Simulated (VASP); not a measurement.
# HfTaN3 (R3c) in VASP: further runs

One crystal, HfTaN3, is run at these levels: PBE, r2SCAN; tasks: relaxation of cell and atoms, single point.

Everything below comes from runs of VASP 6.6.1. Logs are shortened: lines on timing, memory, paths and dates and some standing lists are left out, and cuts for length are marked.

### 1 The crystal as given

The structure is trigonal, space group R3c (No. 161). The conventional cell has a = 5.394 Å, b = 5.394 Å, c = 14.484 Å, α = 90.00°, β = 90.00°, γ = 120.00°. Hf (site symmetry 3) has 6 N at 2.15 to 2.27 Å as nearest neighbours. Ta (site symmetry 3) has 6 N at 1.99 to 2.26 Å as nearest neighbours. Around N (site symmetry 1) lie 2 Ta at 1.99 to 2.26 Å and 2 Hf at 2.15 to 2.27 Å.

The cell was built by a generator and needn't be a form met in nature.

### 2 Relaxation of cell and atoms, PBE

INCAR reads:

```
  ALGO = Normal
  EDIFF = 1E-6
  EDIFFG = -0.01
  ENCUT = 520
  GGA = PE
  IBRION = 2
  ISIF = 3
  ISMEAR = 0
  KPAR = 4
  LASPH = T
  LCHARG = F
  LREAL = F
  LWAVE = F
  NELM = 120
  NSW = 90
  PREC = Accurate
  SIGMA = 0.03
```

KPOINTS reads:

```
k-points
0
Gamma
  6 6 6
```

POSCAR reads:

```
HfTaN3
1.0
    2.6969261700      1.5570710500      4.8280000000
   -2.6969261700      1.5570710500      4.8280000000
    0.0000000000     -3.1141421000      4.8280000000
Hf Ta N
2 2 6
Direct
    0.7144435200      0.7144435200      0.7144435200
    0.2144435200      0.2144435200      0.2144435200
    0.4983430000      0.4983430000      0.4983430000
    0.9983430000      0.9983430000      0.9983430000
    0.7920429700      0.3971597600      0.1283200500
    0.1283200500      0.7920429700      0.3971597600
    0.3971597600      0.1283200500      0.7920429700
    0.8971597600      0.2920429700      0.6283200500
    0.6283200500      0.8971597600      0.2920429700
    0.2920429700      0.6283200500      0.8971597600
```

Potentials or basis: VASP PAW PBE potentials, release 64 (Hf_pv, Ta_pv, N).

Started as:

```sh
$ cat potpaw_PBE.64/Hf_pv/POTCAR potpaw_PBE.64/Ta_pv/POTCAR potpaw_PBE.64/N/POTCAR > POTCAR
$ mpirun -np 4 vasp_std > vasp.out
```

OUTCAR:

```text
EDIFF = 1E-6
   EDIFFG = -0.01
   ENCUT = 520
   GGA = PE
   IBRION = 2
   ISIF = 3
   ISMEAR = 0
   LASPH = T
   LREAL = F
   NELM = 120
   NSW = 90
   PREC = Accurate

 ion  position               nearest neighbor table
   1  0.714  0.714  0.714-   6 2.15   5 2.15   7 2.15   9 2.27  10 2.27   8 2.27   3 3.13   4 3.20
                             4 3.20   4 3.20   3 3.55   3 3.55   3 3.55
   2  0.214  0.214  0.214-  10 2.15   8 2.15   9 2.15   7 2.27   6 2.27   5 2.27   4 3.13   3 3.20
                             3 3.20   3 3.20   4 3.55   4 3.55   4 3.55
   3  0.498  0.498  0.498-   7 1.99   5 1.99   6 1.99   9 2.26  10 2.26   8 2.26   1 3.13   2 3.20
                             2 3.20   2 3.20   1 3.55   1 3.55   1 3.55
   4  0.998  0.998  0.998-   9 1.99   8 1.99  10 1.99   7 2.26   6 2.26   5 2.26   2 3.13   1 3.20
                             1 3.20   1 3.20   2 3.55   2 3.55   2 3.55
   5  0.792  0.397  0.128-   3 1.99   1 2.15   4 2.26   2 2.27
   6  0.128  0.792  0.397-   3 1.99   1 2.15   4 2.26   2 2.27
   7  0.397  0.128  0.792-   3 1.99   1 2.15   4 2.26   2 2.27
   8  0.897  0.292  0.628-   4 1.99   2 2.15   3 2.26   1 2.27
   9  0.628  0.897  0.292-   4 1.99   2 2.15   3 2.26   1 2.27
  10  0.292  0.628  0.897-   4 1.99   2 2.15   3 2.26   1 2.27

  LATTYP: Found a trigonal (rhomboedric) cell.
 ALAT       =     5.7452123565
 COS(alpha) =     0.5592869213

  Lattice vectors:

 A1 = (   2.6969261700,   1.5570710500,   4.8280000000)
 A2 = (  -2.6969261700,   1.5570710500,   4.8280000000)
 A3 = (   0.0000000000,  -3.1141421000,   4.8280000000)

Analysis of symmetry for initial positions (statically):
=====================================================================
 Subroutine PRICEL returns:
 Original cell was already a primitive cell.

 Routine SETGRP: Setting up the symmetry group for a
 trigonal (rhombohedral) supercell.

 Subroutine GETGRP returns: Found  6 space group operations
 (whereof  3 operations were pure point group operations)
 out of a pool of 12 trial point group operations.

The static configuration has the point symmetry C_3 .
 The point group associated with its full space group is C_3v.

Analysis of symmetry for dynamics (positions and initial velocities):
=====================================================================
 Subroutine PRICEL returns:
 Original cell was already a primitive cell.

 Routine SETGRP: Setting up the symmetry group for a
 trigonal (rhombohedral) supercell.

 Subroutine GETGRP returns: Found  6 space group operations
 (whereof  3 operations were pure point group operations)
 out of a pool of 12 trial point group operations.

The dynamic configuration has the point symmetry C_3 .
 The point group associated with its full space group is C_3v.

 Subroutine INISYM returns: Found  6 space group operations
 (whereof  3 operations are pure point group operations),
 and found     1 'primitive' translations

----------------------------------------------------------------------------------------

                                     Primitive cell

  volume of cell :     121.6455

  direct lattice vectors                    reciprocal lattice vectors
     2.696926170  1.557071050  4.828000000     0.185396251  0.107038575  0.069041701
    -2.696926170  1.557071050  4.828000000    -0.185396251  0.107038575  0.069041701
     0.000000000 -3.114142100  4.828000000     0.000000000 -0.214077150  0.069041701

  length of vectors
     5.745212356  5.745212356  5.745212356     0.224935064  0.224935064  0.224935064

  position of ions in fractional coordinates (direct lattice)
     0.714443520  0.714443520  0.714443520
     0.214443520  0.214443520  0.214443520
     0.498343000  0.498343000  0.498343000
     0.998343000  0.998343000  0.998343000
     0.792042970  0.397159760  0.128320050
     0.128320050  0.792042970  0.397159760
     0.397159760  0.128320050  0.792042970
     0.897159760  0.292042970  0.628320050
     0.628320050  0.897159760  0.292042970
     0.292042970  0.628320050  0.897159760

  ion indices of the primitive-cell ions
   primitive index   ion index
                 1           1
                 2           2
                 3           3
                 4           4
                 5           5
                 6           6
                 7           7
                 8           8
                 9           9
                10          10

----------------------------------------------------------------------------------------

 KPOINTS: k-points

Automatic generation of k-mesh.
 Grid dimensions read from file:
 generate k-points for:    6    6    6

 Generating k-lattice:

  Cartesian coordinates                     Fractional coordinates (reciprocal lattice)
     0.030899375  0.017839763  0.011506950     0.166666667  0.000000000  0.000000000
    -0.030899375  0.017839763  0.011506950     0.000000000  0.166666667  0.000000000
[... 35 lines left out ...]
   ISTART =      0    job   : 0-new  1-cont  2-samecut
   ICHARG =      2    charge: 1-file 2-atom 10-const
   ISPIN  =      1    spin polarized calculation?
   LNONCOLLINEAR =      F non collinear calculations
   LSORBIT =      F    spin-orbit coupling
   LASPH  =      T    aspherical Exc in radial PAW
   ENCUT  =  520.0 eV  38.22 Ry    6.18 a.u.  10.68 10.68 10.68*2*pi/ulx,y,z
   NELM   =    120;   NELMIN=  2; NELMDL= -5     # of ELM steps
   EDIFF  = 0.1E-05   stopping-criterion for ELM
   LREAL  =      F    real-space projection
   EDIFFG = -.1E-01   stopping-criterion for IOM
   NSW    =     90    number of steps for IOM
   IBRION =      2    ionic relax: 0-MD 1-quasi-New 2-CG
   NFREE  =      1    steps in history (QN), initial steepest desc. (CG)
   ISIF   =      3    stress and relaxation
   ISYM   =      2    0-nonsym 1-usesym 2-fastsym
   POTIM  = 0.5000    time-step for ionic-motion
   TEBEG  =    0.0;   TEEND  =   0.0 temperature during run
   PSTRESS=    0.0 pullay stress
   NELECT =      72.0000    total number of electrons
   NUPDOWN=      -1.0000    fix difference up-down
   EMIN   =  10.00;   EMAX   =-10.00  energy-range for DOS
   EFERMI =   0.00;   METHOD = LEGACY
   ISMEAR =     0;   SIGMA  =   0.03  broadening in eV -4-tet -1-fermi 0-gaus
   EFERMI_NEDOS =   21; number of points for ismear=-14 and -15
   IALGO  =     38    algorithm
   IMIX   =      4    mixing-type and parameters
     AMIX     =   0.40;   BMIX     =  1.00
     AMIX_MAG =   1.60;   BMIX_MAG =  1.00
  volume/ion in A,a.u.               =      12.16        82.09
  Fermi-wavevector in a.u.,A,eV,Ry     =   1.374528  2.597482 25.705866  1.889328
  Thomas-Fermi vector in A             =   2.499947
   LORBIT       =      0    0 simple, 1 ext, 2 COOP (PROOUT), +10 PAW based schemes
   GGA     = PE    functional components
   LHFCALC =     F    Hartree Fock is set to
   AEXX    =    0.0000 exact exchange contribution
   IVDW    =     0    specifies the selected vdW correction
   LEPSILON=     F    determine dielectric tensor
   LRPA    =     F    only Hartree local field effects (RPA)
 conjugate gradient relaxation of ions
 non-spin polarized calculation
 Gauss-broadening in eV      SIGMA  =   0.03
  energy-cutoff  :      520.00
  volume of cell :      121.65
 maximum number of plane-waves:      3288
 NGX is ok and might be reduce to    48
   NGX = 21   NGY = 21   NGZ = 21

--------------------------------------- Ionic step        1  -------------------------------------------

 number of electron      72.0000000 magnetization

 Free energy of the ion-electron system (eV)
  ---------------------------------------------------
  ext. energy  EPLUGINS =         0.00000000
  ---------------------------------------------------
  free energy    TOTEN  =      -106.46300425 eV

  energy without entropy =     -106.46300425  energy(sigma->0) =     -106.46300425

------------------------ aborting loop because EDIFF is reached ----------------------------------------

  FORCE on cell =-STRESS in cart. coord.  units (eV):
  Direction    XX          YY          ZZ          XY          YZ          ZX
  --------------------------------------------------------------------------------------
  -------------------------------------------------------------------------------------
  Total        0.1430982      0.1430982      0.2172096      0.0000000      0.0000000      0.0000000
  in kB        1.8847285      1.8847285      2.8608403      0.0000000      0.0000000      0.0000000
  external PRESSURE =       2.2100991 kB  Pullay stress =       0.0000000 kB
[... 117 lines left out ...]
  energy  without entropy=     -106.4632317250  energy(sigma->0) =     -106.46323172

--------------------------------------- Ionic step        4  -------------------------------------------

 number of electron      71.9999999 magnetization

 Free energy of the ion-electron system (eV)
  ---------------------------------------------------
  ext. energy  EPLUGINS =         0.00000000
  ---------------------------------------------------
  free energy    TOTEN  =      -106.46343968 eV

  energy without entropy =     -106.46343968  energy(sigma->0) =     -106.46343968

 E-fermi :   4.5768     XC(G=0): -11.8001

 val. band max:        4.3431791202   @ k =  -0.3333   0.3333   0.0000
 cond. band min:       6.1162910079   @ k =  -0.3333   0.3333   0.0000
 fundamental gap:      1.7731118877
 Fermi energy:         4.5767563159

 k-point     1 :       0.0000    0.0000    0.0000
  band No.  band energies     occupation
      1     -29.8270      2.00000
      2     -29.8270      2.00000
      3     -29.8162      2.00000
      4     -29.7848      2.00000
      5     -29.7848      2.00000
      6     -29.7617      2.00000
[... 1093 lines left out ...]
     42       8.6901      0.00000
     43       9.1154      0.00000

 [... further k-points ...]

------------------------ aborting loop because EDIFF is reached ----------------------------------------

  FORCE on cell =-STRESS in cart. coord.  units (eV):
  Direction    XX          YY          ZZ          XY          YZ          ZX
  --------------------------------------------------------------------------------------
  -------------------------------------------------------------------------------------
  Total       -0.0105341     -0.0105341      0.0279754      0.0000000      0.0000000      0.0000000
  in kB       -0.1386090     -0.1386090      0.3681058      0.0000000      0.0000000      0.0000000
  external PRESSURE =       0.0302959 kB  Pullay stress =       0.0000000 kB
[... 25 lines left out ...]
  FREE ENERGIE OF THE ION-ELECTRON SYSTEM (eV)
  ---------------------------------------------------
  free  energy   TOTEN  =      -106.4634396770 eV

  energy  without entropy=     -106.4634396770  energy(sigma->0) =     -106.46343968

 reached required accuracy - stopping structural energy minimisation
```

Run time: 83 s. Hardware: 4 MPI ranks of Intel Xeon 6975P-C (Granite Rapids), shared host; peak memory 0.42 GiB.

What came out:

```yaml
Free_energy: -106.4634 eV
Relaxed_volume: 12.18 Å³/atom
Relaxed_cell: a = 5.749 Å, b = 5.749 Å, c = 5.749 Å, α = 55.95°, β = 55.95°, γ = 55.95°
Space_group_after_relaxing_to_0.05_Å: R3c (No. 161)
Energy_gained_by_relaxing: 0.0 meV/atom
Ionic_steps: 4
Pressure_after_relaxing: 0.0 GPa
Largest_force_after_relaxing: 0.009 eV/Å
Band_gap_on_the_k_mesh: 1.77 eV, direct
```

Forces in eV/Å, atoms in the order of the input:
```
Hf   0.000  0.000 -0.009
Hf   0.000  0.000 -0.009
Ta   0.000  0.000 -0.006
Ta   0.000  0.000 -0.006
N   -0.007 -0.003  0.005
N    0.006 -0.004  0.005
N    0.000  0.007  0.005
N    0.007 -0.003  0.005
N    0.000  0.007  0.005
N   -0.006 -0.004  0.005
```

Step by step:
```
step  energy change (eV)  largest force (eV/Å)  pressure (GPa)  volume (Å³)
   1              0.0000                0.0496            0.22       121.65
   2             -0.0001                0.0267           -0.42       121.94
   3             -0.0002                0.0311           -0.14       121.81
   4             -0.0004                0.0089            0.00       121.76
```

Final structure:
```yaml
crystal:
  lattice:
    - [2.69698, 1.55710, 4.83245]
    - [-2.69698, 1.55710, 4.83245]
    - [0.00000, -3.11421, 4.83245]
  atoms:
    - { symbol: Hf, position: [0.71423, 0.71423, 0.71423] }
    - { symbol: Hf, position: [0.21423, 0.21423, 0.21423] }
    - { symbol: Ta, position: [0.49858, 0.49858, 0.49858] }
    - { symbol: Ta, position: [0.99858, 0.99858, 0.99858] }
    - { symbol: N, position: [0.79199, 0.39733, 0.12819] }
    - { symbol: N, position: [0.12819, 0.79199, 0.39733] }
    - { symbol: N, position: [0.39733, 0.12819, 0.79199] }
    - { symbol: N, position: [0.89733, 0.29199, 0.62819] }
    - { symbol: N, position: [0.62819, 0.89733, 0.29199] }
    - { symbol: N, position: [0.29199, 0.62819, 0.89733] }
```

Levels at points of the mesh, in eV from the valence-band top:
| k point | band 32 | band 33 | band 34 | band 35 | band 36 | band 37 | band 38 | band 39 | band 40 | band 41 |
| --- | --- | --- | --- | --- | --- | --- | --- | --- | --- | --- |
| (0.00, 0.00, 0.00) | -1.15 | -0.84 | -0.37 | -0.18 | -0.18 | 2.46 | 2.89 | 2.89 | 3.81 | 3.81 |
| (0.50, 0.00, 0.00) | -1.27 | -0.92 | -0.92 | -0.02 | -0.02 | 2.07 | 2.07 | 3.79 | 3.79 | 4.14 |
| (0.50, 0.50, 0.00) | -1.02 | -0.85 | -0.42 | -0.25 | -0.24 | 2.25 | 2.64 | 2.95 | 3.57 | 3.69 |
| (0.50, 0.50, 0.50) | -0.73 | -0.73 | -0.73 | -0.48 | -0.48 | 3.80 | 3.80 | 3.80 | 3.80 | 3.87 |

Caveat: spin-orbit coupling is left out, which moves the levels of the heavy elements.

### 3 Relaxation of cell and atoms, PBE

INCAR reads:

```
  ALGO = Normal
  EDIFF = 1E-7
  EDIFFG = -0.005
  ENCUT = 520
  GGA = PE
  IBRION = 2
  ISIF = 3
  ISMEAR = 0
  KPAR = 4
  LASPH = T
  LCHARG = F
  LREAL = F
  LWAVE = F
  NELM = 120
  NSW = 60
  POTIM = 0.3
  PREC = Accurate
  SIGMA = 0.03
```

KPOINTS is that of step 2.

POSCAR reads:

```
HfTaN3                                  
1.0
    2.6969828777      1.5571037902      4.8324533710
   -2.6969828777      1.5571037902      4.8324533710
    0.0000000000     -3.1142075804      4.8324533710
  Hf              Ta              N             
     2     2     6
Direct
     0.7142296419090954    0.7142296419090954    0.7142296419090954
     0.2142296419090956    0.2142296419090956    0.2142296419090956
     0.4985767733644953    0.4985767733644953    0.4985767733644953
     0.9985767733644954    0.9985767733644954    0.9985767733644954
     0.7919866981103565    0.3973284555082713    0.1281877311077803
     0.1281877311077803    0.7919866981103565    0.3973284555082713
     0.3973284555082713    0.1281877311077803    0.7919866981103565
     0.8973284555082712    0.2919866981103565    0.6281877311077803
     0.6281877311077804    0.8973284555082712    0.2919866981103565
     0.2919866981103565    0.6281877311077804    0.8973284555082712
```

Potentials or basis: VASP PAW PBE potentials, release 64 (Hf_pv, Ta_pv, N).

Started as:

```sh
$ cat potpaw_PBE.64/Hf_pv/POTCAR potpaw_PBE.64/Ta_pv/POTCAR potpaw_PBE.64/N/POTCAR > POTCAR
$ mpirun -np 4 vasp_std > vasp.out
```

Wall time 99 s (4 MPI ranks of Intel Xeon 6975P-C (Granite Rapids), shared host); peak memory 0.43 GiB.

It converged, with:

```yaml
Free_energy: -106.4636 eV
Relaxed_volume: 12.18 Å³/atom
Relaxed_cell: a = 5.750 Å, b = 5.750 Å, c = 5.750 Å, α = 55.94°, β = 55.94°, γ = 55.94°
Space_group_after_relaxing_to_0.05_Å: R3c (No. 161)
Energy_gained_by_relaxing: 0.0 meV/atom
Ionic_steps: 5
Pressure_after_relaxing: 0.0 GPa
Largest_force_after_relaxing: 0.004 eV/Å
Band_gap_on_the_k_mesh: 1.77 eV, direct
```

Forces on the atoms (eV/Å):
```
Hf   0.000  0.000 -0.004
Hf   0.000  0.000 -0.004
Ta   0.000  0.000  0.001
Ta   0.000  0.000  0.001
N    0.000  0.003  0.001
N   -0.003 -0.001  0.001
N    0.003 -0.002  0.001
N    0.000  0.003  0.001
N   -0.003 -0.002  0.001
N    0.003 -0.001  0.001
```

Final structure:
```
Hf Ta N
1.0
     2.69692    1.55707    4.83410
    -2.69692    1.55707    4.83410
     0.00000   -3.11413    4.83410
Hf Ta N
2 2 6
Direct
  0.71417 0.71417 0.71417
  0.21417 0.21417 0.21417
  0.49855 0.49855 0.49855
  0.99855 0.99855 0.99855
  0.79191 0.39744 0.12824
  0.12824 0.79191 0.39744
  0.39744 0.12824 0.79191
  0.89744 0.29191 0.62824
  0.62824 0.89744 0.29191
  0.29191 0.62824 0.89744
```

Levels at points of the mesh, in eV from the valence-band top:
```
           k point  band 32  band 33  band 34  band 35  band 36  band 37  band 38  band 39  band 40  band 41
(0.00, 0.00, 0.00)    -1.15    -0.84    -0.37    -0.18    -0.18     2.47     2.89     2.89     3.81     3.81
(0.50, 0.00, 0.00)    -1.27    -0.92    -0.92    -0.02    -0.02     2.07     2.07     3.79     3.79     4.14
(0.50, 0.50, 0.00)    -1.02    -0.85    -0.42    -0.25    -0.24     2.25     2.65     2.95     3.57     3.69
(0.50, 0.50, 0.50)    -0.73    -0.73    -0.73    -0.48    -0.48     3.80     3.80     3.80     3.80     3.87
```

Caveat: spin-orbit coupling is left out, which moves the levels of the heavy elements. PBE gaps usually lie below the measured ones, often by a third to a half.

### 4 Single point, r2SCAN

INCAR reads:

```
  ALGO = Normal
  EDIFF = 1E-6
  ENCUT = 520
  ISIF = 2
  ISMEAR = 0
  KPAR = 4
  LASPH = T
  LCHARG = F
  LMIXTAU = T
  LREAL = F
  LWAVE = F
  METAGGA = R2SCAN
  NBANDS = 47
  NELM = 150
  PREC = Accurate
  SIGMA = 0.03
```

KPOINTS is that of step 3.

POSCAR reads:

```
HfTaN3                                  
1.0
    2.6969179539      1.5570663064      4.8341015631
   -2.6969179539      1.5570663064      4.8341015631
    0.0000000000     -3.1141326128      4.8341015631
  Hf              Ta              N             
     2     2     6
Direct
     0.7141710797694101    0.7141710797694101    0.7141710797694101
     0.2141710797694101    0.2141710797694101    0.2141710797694101
     0.4985519760402214    0.4985519760402214    0.4985519760402214
     0.9985519760402214    0.9985519760402214    0.9985519760402214
     0.7919055181167144    0.3974416629429006    0.1282390631307525
     0.1282390631307525    0.7919055181167144    0.3974416629429006
     0.3974416629429006    0.1282390631307525    0.7919055181167144
     0.8974416629429005    0.2919055181167144    0.6282390631307526
     0.6282390631307526    0.8974416629429005    0.2919055181167144
     0.2919055181167144    0.6282390631307526    0.8974416629429005
```

Started as:

```sh
$ cat potpaw_PBE.64/Hf_pv/POTCAR potpaw_PBE.64/Ta_pv/POTCAR potpaw_PBE.64/N/POTCAR > POTCAR
$ mpirun -np 4 vasp_std > vasp.out
```

Run time: 3.4 min. Hardware: 4 MPI ranks of Intel Xeon 6975P-C (Granite Rapids), shared host; peak memory 0.46 GiB.

Results (log left out):

| Item | Value |
| --- | --- |
| Free energy | -257.9382 eV |
| Pressure | -4.0 GPa |
| Largest force | 0.132 eV/Å |
| Band gap on the k mesh | 2.12 eV, direct |

Forces on the atoms (eV/Å):
```
Hf   0.000  0.000 -0.051
Hf   0.000  0.000 -0.051
Ta   0.000  0.000 -0.132
Ta   0.000  0.000 -0.132
N   -0.057 -0.009  0.061
N    0.036 -0.045  0.061
N    0.021  0.053  0.061
N    0.057 -0.009  0.061
N   -0.021  0.053  0.061
N   -0.036 -0.045  0.061
```

Stress tensor (GPa, compression positive):
```
-4.35  0.00  0.00
 0.00 -4.35  0.00
 0.00  0.00 -3.43
```

Levels at points of the mesh, in eV from the valence-band top:
| k point | band 32 | band 33 | band 34 | band 35 | band 36 | band 37 | band 38 | band 39 | band 40 | band 41 |
| --- | --- | --- | --- | --- | --- | --- | --- | --- | --- | --- |
| (0.00, 0.00, 0.00) | -1.19 | -0.84 | -0.37 | -0.19 | -0.19 | 2.81 | 3.24 | 3.24 | 4.18 | 4.18 |
| (0.50, 0.00, 0.00) | -1.28 | -0.95 | -0.95 | -0.01 | -0.01 | 2.41 | 2.41 | 4.15 | 4.15 | 4.53 |
| (0.50, 0.50, 0.00) | -1.06 | -0.86 | -0.45 | -0.26 | -0.23 | 2.61 | 3.00 | 3.29 | 3.92 | 4.06 |
| (0.50, 0.50, 0.50) | -0.74 | -0.74 | -0.74 | -0.51 | -0.51 | 4.16 | 4.16 | 4.16 | 4.16 | 4.24 |

Caveat: the PAW data sets were made with another functional, which shifts forces and pressure a little; spin-orbit coupling is left out, which moves the levels of the heavy elements.
